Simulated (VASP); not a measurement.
All values below come from PBE GGA with D3 dispersion (zero damping), VASP's PBE PAW potentials (set 64) (plane waves; VASP).

The input files of a VASP run:

INCAR:
```
# general
SYSTEM  = Yb
PREC    = Accurate
ENCUT   = 520
LREAL   = .FALSE.   # projection in real space or not
LASPH   = .TRUE.

# electronic loop
EDIFF   = 1E-6   # SCF stop (eV)
NELM    = 100   # most electronic steps
ALGO    = Normal   # blocked Davidson
LMAXMIX = 6

# smearing
ISMEAR  = 1
SIGMA   = 0.1   # width (eV)

# functional
GGA     = PE
IVDW    = 11

# ions
IBRION  = 2   # conjugate gradients
NSW     = 60   # most ionic steps
ISIF    = 3   # ions, shape and volume
EDIFFG  = -0.01

# output
LWAVE   = .FALSE.
LCHARG  = .FALSE.
```

File KPOINTS:
```
Automatic mesh
0
Gamma
11 11 11
0 0 0
```

### POSCAR
```
Yb
1.0
  0.0000000000   2.6509925722   2.6509925722
  2.6509925722   0.0000000000   2.6509925722
  2.6509925722   2.6509925722   0.0000000000
Yb
1
direct
  1.0000000000   1.0000000000   1.0000000000
```

POTCAR, in this order: Yb_2 (PBE.64 set). Program: vasp_std.

What VASP printed:

### OSZICAR
```
       N       E                     dE             d eps       ncg     rms          rms(c)
DAV:   1     0.279648556998E+01    0.27965E+01   -0.43995E+03   928   0.874E+02
DAV:   2    -0.142283834740E+01   -0.42193E+01   -0.41633E+01  1168   0.500E+01
DAV:   3    -0.144577832686E+01   -0.22940E-01   -0.22935E-01  1256   0.415E+00
DAV:   4    -0.144580929489E+01   -0.30968E-04   -0.30968E-04  1216   0.136E-01
DAV:   5    -0.144580931510E+01   -0.20206E-07   -0.20279E-07  1224   0.351E-03    0.822E+00
DAV:   6    -0.145460663764E+01   -0.87973E-02   -0.10260E-03  1096   0.302E-01    0.492E+00
DAV:   7    -0.145961794863E+01   -0.50113E-02   -0.22095E-03  1104   0.466E-01    0.499E-02
DAV:   8    -0.145961158164E+01    0.63670E-05   -0.45681E-05  1024   0.680E-02    0.172E-02
DAV:   9    -0.145961209452E+01   -0.51287E-06   -0.56524E-06  1248   0.240E-02
   1 F= -.17242781E+01 E0= -.17245528E+01  d E =-.172428E+01
       N       E                     dE             d eps       ncg     rms          rms(c)
DAV:   1    -0.145916013244E+01    0.45145E-03   -0.23355E-03   912   0.410E-01    0.499E-02
DAV:   2    -0.145907096534E+01    0.89167E-04   -0.72161E-05   936   0.778E-02    0.294E-02
DAV:   3    -0.145902929854E+01    0.41667E-04   -0.10253E-04  1008   0.832E-02    0.124E-02
DAV:   4    -0.145902969144E+01   -0.39290E-06   -0.15416E-06   800   0.121E-02
   2 F= -.17242846E+01 E0= -.17245669E+01  d E =-.653877E-05
```

OUTCAR:
```
------------------------ aborting loop because EDIFF is reached ----------------------------------------
 Edisp (eV)   -0.26525
  FORCE on cell =-STRESS in cart. coord.  units (eV):
  Direction    XX          YY          ZZ          XY          YZ          ZX
  --------------------------------------------------------------------------------------
  Total      -0.00098    -0.00098    -0.00098     0.00000     0.00000    -0.00000
  in kB      -0.04235    -0.04235    -0.04235     0.00000     0.00000    -0.00000
  external pressure =       -0.04 kB  Pullay stress =        0.00 kB
  volume of cell :       37.18
      direct lattice vectors                 reciprocal lattice vectors
     0.000000000  2.649071022  2.649071022    -0.188745411  0.188745411  0.188745411
     2.649071022  0.000000000  2.649071022     0.188745411 -0.188745411  0.188745411
     2.649071022  2.649071022 -0.000000000     0.188745411  0.188745411 -0.188745411
 POSITION                                       TOTAL-FORCE (eV/Angst)
 -----------------------------------------------------------------------------------
      2.64907      2.64907     -0.00000        -0.000000      0.000000      0.000000
 -----------------------------------------------------------------------------------
    total drift:                                0.000000      0.000000     -0.000000
  FREE ENERGIE OF THE ION-ELECTRON SYSTEM (eV)
  ---------------------------------------------------
  free  energy   TOTEN  =        -1.7242845986 eV

  energy  without entropy=       -1.7251316463  energy(sigma->0) =       -1.72456695

 reached required accuracy - stopping structural energy minimisation
```
(Selected blocks of OUTCAR.)

CONTCAR:
```
Yb
   1.00000000000000
     0.0000000000000000    2.6490710216070723    2.6490710216070723
     2.6490710216070723    0.0000000000000000    2.6490710216070723
     2.6490710216070723    2.6490710216070723   -0.0000000000000000
  Yb
     1
Direct
     0.0000000000000000    0.0000000000000000    1.0000000000000000
```

The 4f electrons are frozen in the core of the Yb potential as a closed, non-magnetic shell, so the 4f levels are missing from the bands.

The crystal is elemental Yb in the fcc structure. This run relaxes it. Symmetry was kept, so distortions that lower it aren't found. The start is the result of an earlier pass.
